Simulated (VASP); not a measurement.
OSZICAR of a VASP run on CdS (zinc blende):

**OSZICAR**
```
       N       E                     dE             d eps       ncg     rms          rms(c)
DAV:   1     0.111358409489E+03    0.11136E+03   -0.91460E+03   762   0.124E+03
DAV:   2    -0.330377097725E+01   -0.11466E+03   -0.10938E+03   879   0.303E+02
DAV:   3    -0.785220079965E+01   -0.45484E+01   -0.45364E+01   909   0.629E+01
DAV:   4    -0.788294200083E+01   -0.30741E-01   -0.30737E-01   869   0.525E+00
DAV:   5    -0.788336908499E+01   -0.42708E-03   -0.42708E-03   889   0.598E-01    0.104E+01
DAV:   6    -0.739758884432E+01    0.48578E+00   -0.96703E-01  1126   0.154E+01    0.782E+00
DAV:   7    -0.736871717524E+01    0.28872E-01   -0.20452E-01   779   0.384E+00    0.340E+00
DAV:   8    -0.736413977405E+01    0.45774E-02   -0.24832E-02   814   0.248E+00    0.323E-01
DAV:   9    -0.736365059335E+01    0.48918E-03   -0.35634E-03   864   0.111E+00    0.755E-02
DAV:  10    -0.736361586818E+01    0.34725E-04   -0.27773E-04   854   0.270E-01    0.544E-02
DAV:  11    -0.736362213952E+01   -0.62713E-05   -0.36196E-05   804   0.685E-02    0.369E-02
DAV:  12    -0.736362270757E+01   -0.56805E-06   -0.26537E-05  1019   0.750E-02    0.107E-02
DAV:  13    -0.736362131885E+01    0.13887E-05   -0.49593E-06   804   0.312E-02    0.216E-03
DAV:  14    -0.736362134671E+01   -0.27861E-07   -0.32086E-07   397   0.536E-03
   1 F= -.59554268E+01 E0= -.59554268E+01  d E =-.595543E+01
```

Question: Which electronic solver shows in the log?

Answer: It is blocked Davidson (ALGO = Normal, or the opening steps of other solvers). The INCAR had ALGO = Normal.

Question: Can the final energy be trusted as converged?

Answer: The calculation finished and met its thresholds. It stopped with EDIFF = 1E-6, NELM = 100, NSW = 40 and EDIFFG = -0.02 after 1 ionic step (LDA (Ceperley-Alder, Perdew-Zunger), plane waves, VASP's LDA PAW potentials (set 64)).

The compound is CdS in the zinc blende structure, a metastable form; wurtzite is the usual one. This run is itself a relaxation under an external pressure of 5 GPa (PSTRESS = 50), so F in the last line is the enthalpy: the electronic energy of -7.3636 eV plus pV.
